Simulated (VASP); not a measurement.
Method: modified Becke-Johnson potential (mBJ), VASP's PBE PAW potentials (set 64) (plane waves; VASP).

The input files of a VASP run:

File KPOINTS:
```
Automatic mesh
0
Gamma
4 4 4
0 0 0
```

### POSCAR
```
Al2Ga6As8
1
   -0.0002939891     5.7401046515     5.7410153199
    5.7407213309    -0.0000000000     5.7407213309
    5.7410153199     5.7401046515    -0.0002939891
Ga As Al
6 8 2
Direct
  0.9998512437   0.0001487563   0.9998512437
  0.9997418423   0.0000009845   0.5002561885
  0.9998512437   0.5001487563   0.9998512437
  0.9997418423   0.5000009845   0.5002561885
  0.5002561885   0.0000009845   0.9997418423
  0.5002561885   0.5000009845   0.9997418423
  0.1249800751   0.1250199249   0.1249800751
  0.1260192184   0.1246595636   0.6246616543
  0.1249800751   0.6250199249   0.1249800751
  0.1260192184   0.6246595636   0.6246616543
  0.6246616543   0.1246595636   0.1260192184
  0.6242641760   0.1257358240   0.6242641760
  0.6246616543   0.6246595636   0.1260192184
  0.6242641760   0.6257358240   0.6242641760
  0.5002256016   0.9997743984   0.5002256016
  0.5002256016   0.4997743984   0.5002256016
```

INCAR:
```
# general
SYSTEM   =  Al2Ga6As8
PREC     =  Accurate
ENCUT    =  400   # plane-wave cut-off (eV)
LREAL    =  Auto
LASPH    =  .TRUE.   # aspherical one-centre terms

# electronic loop
EDIFF    =  1E-6   # SCF stop (eV)
NELM     =  200
ALGO     =  Normal   # blocked Davidson
LMAXMIX  =  4
LMIXTAU  =  .TRUE.

# smearing
ISMEAR   =  0   # Gaussian
SIGMA    =  0.05

# functional
METAGGA  =  MBJ

# ions
ISIF     =  0

# output
LWAVE    =  .FALSE.
LCHARG   =  .FALSE.
```

POTCAR, in this order: Ga_d As Al (PBE.64 set). Program: vasp_std. Read from the step before: WAVECAR.

What VASP printed:

File OSZICAR:
```
       N       E                     dE             d eps       ncg     rms          rms(c)
DAV:   1     0.159337582136E+04    0.15934E+04   -0.16247E+01  3840   0.283E+01    0.431E+00
DAV:   2     0.159325213616E+04   -0.12369E+00   -0.92514E+00  2678   0.126E+01    0.761E+00
DAV:   3     0.159302543503E+04   -0.22670E+00   -0.46367E-01  3470   0.367E+00    0.829E+00
DAV:   4     0.159415652468E+04    0.11311E+01   -0.20810E-01  2786   0.133E+00    0.793E+00
DAV:   5     0.159705743382E+04    0.29009E+01   -0.70133E-01  2720   0.268E+00    0.622E+00
DAV:   6     0.159792128353E+04    0.86385E+00   -0.38066E-01  2718   0.188E+00    0.575E+00
DAV:   7     0.159813138136E+04    0.21010E+00   -0.37336E-02  3224   0.740E-01    0.535E+00
DAV:   8     0.159814071349E+04    0.93321E-02   -0.23419E-03  3180   0.239E-01    0.533E+00
DAV:   9     0.159839980010E+04    0.25909E+00   -0.55411E-03  2950   0.723E-01    0.468E+00
DAV:  10     0.159895863688E+04    0.55884E+00   -0.43020E-02  2786   0.988E-01    0.303E+00
DAV:  11     0.159899380918E+04    0.35172E-01   -0.86114E-03  3500   0.448E-01    0.284E+00
DAV:  12     0.159914117440E+04    0.14737E+00   -0.26337E-03  2974   0.285E-01    0.247E+00
DAV:  13     0.159919271020E+04    0.51536E-01   -0.72978E-04  3776   0.118E-01    0.233E+00
DAV:  14     0.159937304186E+04    0.18033E+00   -0.46755E-03  2712   0.230E-01    0.187E+00
DAV:  15     0.159978998178E+04    0.41694E+00   -0.24426E-02  2704   0.603E-01    0.746E-01
DAV:  16     0.159976292645E+04   -0.27055E-01   -0.62533E-03  3302   0.410E-01    0.630E-01
DAV:  17     0.159979912876E+04    0.36202E-01   -0.21461E-03  2962   0.292E-01    0.405E-01
DAV:  18     0.159982500512E+04    0.25876E-01   -0.13875E-03  3432   0.216E-01    0.186E-01
DAV:  19     0.159976445332E+04   -0.60552E-01   -0.32276E-04  2882   0.107E-01    0.230E-01
DAV:  20     0.159977108706E+04    0.66337E-02   -0.20618E-04  3648   0.951E-02    0.154E-01
DAV:  21     0.159983706854E+04    0.65981E-01   -0.27134E-04  2812   0.823E-02    0.410E-02
DAV:  22     0.159982936679E+04   -0.77017E-02   -0.46345E-05  3188   0.360E-02    0.374E-02
DAV:  23     0.159983014179E+04    0.77500E-03   -0.98105E-06  2818   0.315E-02    0.288E-02
DAV:  24     0.159983460366E+04    0.44619E-02   -0.69276E-06  2922   0.136E-02    0.216E-02
DAV:  25     0.159983858920E+04    0.39855E-02   -0.41069E-06  2290   0.108E-02    0.159E-02
DAV:  26     0.159983837089E+04   -0.21831E-03   -0.79453E-07  1724   0.554E-03    0.106E-02
DAV:  27     0.159983743989E+04   -0.93100E-03   -0.33423E-07  1436   0.627E-03    0.583E-03
DAV:  28     0.159983739682E+04   -0.43061E-04   -0.21778E-07  1420   0.280E-03    0.276E-03
DAV:  29     0.159983720350E+04   -0.19333E-03   -0.72135E-08  1428   0.298E-03    0.169E-03
DAV:  30     0.159983708829E+04   -0.11520E-03   -0.47611E-08  1420   0.203E-03    0.900E-04
DAV:  31     0.159983717407E+04    0.85775E-04   -0.28668E-08  1420   0.103E-03    0.848E-04
DAV:  32     0.159983712370E+04   -0.50366E-04   -0.10468E-08  1420   0.605E-04    0.821E-04
DAV:  33     0.159983713652E+04    0.12815E-04   -0.70187E-09  1420   0.495E-04    0.107E-03
DAV:  34     0.159983823350E+04    0.10970E-02   -0.39911E-08  1428   0.342E-03    0.172E-03
DAV:  35     0.159983812357E+04   -0.10993E-03   -0.17466E-08  1428   0.865E-04    0.119E-03
DAV:  36     0.159983802150E+04   -0.10207E-03   -0.75145E-09  1428   0.950E-04    0.750E-04
DAV:  37     0.159983798806E+04   -0.33436E-04   -0.27126E-09  1428   0.381E-04    0.573E-04
DAV:  38     0.159983796941E+04   -0.18655E-04   -0.12022E-09  1428   0.297E-04    0.480E-04
DAV:  39     0.159983793256E+04   -0.36843E-04   -0.87394E-10  1428   0.374E-04    0.351E-04
DAV:  40     0.159983790716E+04   -0.25399E-04   -0.63152E-10  1428   0.168E-04    0.233E-04
DAV:  41     0.159983787510E+04   -0.32063E-04   -0.47927E-10  1428   0.125E-04    0.787E-05
DAV:  42     0.159983787546E+04    0.36070E-06   -0.20601E-10  1428   0.781E-05
   1 F= 0.15998379E+04 E0= 0.15998379E+04  d E =-.118349E-10
```

OUTCAR:
```
------------------------ aborting loop because EDIFF is reached ----------------------------------------
  volume of cell :      378.38
      direct lattice vectors                 reciprocal lattice vectors
    -0.000293989  5.740104652  5.741015320    -0.087088149  0.087106426  0.087088149
     5.740721331  0.000000000  5.740721331     0.087097069 -0.087106426  0.087097069
     5.741015320  5.740104652 -0.000293989     0.087088149  0.087106426 -0.087088149
 POSITION                                       TOTAL-FORCE (eV/Angst)
 -----------------------------------------------------------------------------------
      5.74072     11.47850      5.74072        -0.000000      0.083323     -0.000000
      2.87169      8.61015      5.73939        -0.092174      0.001439      0.092174
      8.61108     11.47850      8.61108        -0.000000      0.083323     -0.000000
      5.74205      8.61015      8.60975        -0.092174      0.001439      0.092174
      5.73939      8.61015      2.87169         0.092174      0.001439     -0.092174
      8.60975      8.61015      5.74205         0.092174      0.001439     -0.092174
      1.43518      1.43480      1.43518         0.000000     -0.006900      0.000000
      4.30179      4.30899      1.43893        -0.399119      0.390967      0.399119
      4.30554      1.43480      4.30554         0.000000     -0.006900      0.000000
      7.17215      4.30899      4.30929        -0.399119      0.390967      0.399119
      1.43893      4.30899      4.30179         0.399119      0.390967     -0.399119
      4.30554      7.16668      4.30554         0.000000     -0.806628      0.000000
      4.30929      4.30899      7.17215         0.399119      0.390967     -0.399119
      7.17590      7.16668      7.17590         0.000000     -0.806628      0.000000
      8.61108      5.74269      8.61108         0.000000     -0.054608      0.000000
      5.74072      5.74269      5.74072         0.000000     -0.054608      0.000000
 -----------------------------------------------------------------------------------
    total drift:                                0.000788      0.216608      0.000787
  FREE ENERGIE OF THE ION-ELECTRON SYSTEM (eV)
  ---------------------------------------------------
  free  energy   TOTEN  =      1599.8378754614 eV

  energy  without entropy=     1599.8378754614  energy(sigma->0) =     1599.83787546

     CMBJ =    1.0000

     CMBJA=   -0.0120

     CMBJB=    1.0230

     CMBJE=    0.5000

    CMBJ =    1.2181
```
(Selected blocks of OUTCAR.)

### OUTCAR
```
 val. band max:        3.4501492855   @ k =   0.0000   0.0000   0.0000

 cond. band min:       4.8741853781   @ k =   0.0000   0.0000   0.0000


 Fermi energy:         3.6603674449

 k-point     1 :       0.0000    0.0000    0.0000
  band No.  band energies     occupation
      1     -11.4821      2.00000
      2     -11.4807      2.00000
      3     -11.4672      2.00000
      4     -11.4543      2.00000
      5     -11.4484      2.00000
      6     -11.4412      2.00000
      7     -11.4245      2.00000
      8     -11.4047      2.00000
      9     -11.4028      2.00000
     10     -11.3989      2.00000
     11     -11.3956      2.00000
     12     -11.3955      2.00000
     13     -11.3825      2.00000
     14     -11.3811      2.00000
     15     -11.3782      2.00000
     16     -11.3762      2.00000
     17     -11.3760      2.00000
     18     -11.3756      2.00000
     19     -11.3264      2.00000
     20     -11.3239      2.00000
     21     -11.3167      2.00000
     22     -11.3132      2.00000
     23     -11.3130      2.00000
     24     -11.3123      2.00000
     25     -11.3123      2.00000
     26     -11.3092      2.00000
     27     -11.3038      2.00000
     28     -11.2992      2.00000
     29     -11.2971      2.00000
     30     -11.2969      2.00000
     31      -8.5189      2.00000
     32      -7.0491      2.00000
     33      -7.0442      2.00000
     34      -6.9647      2.00000
     35      -6.9620      2.00000
     36      -6.3799      2.00000
     37      -6.3784      2.00000
     38      -6.3778      2.00000
     39      -2.6675      2.00000
     40      -2.5987      2.00000
     41      -2.5588      2.00000
     42      -2.4752      2.00000
     43      -2.4749      2.00000
     44      -2.1201      2.00000
     45      -1.9658      2.00000
     46       1.1321      2.00000
     47       1.1542      2.00000
     48       1.1558      2.00000
     49       1.1580      2.00000
     50       1.1594      2.00000
     51       1.1838      2.00000
...
```

mBJ is a potential without an energy functional, so only the levels count.

The cell's shape comes from a PBE relaxation.
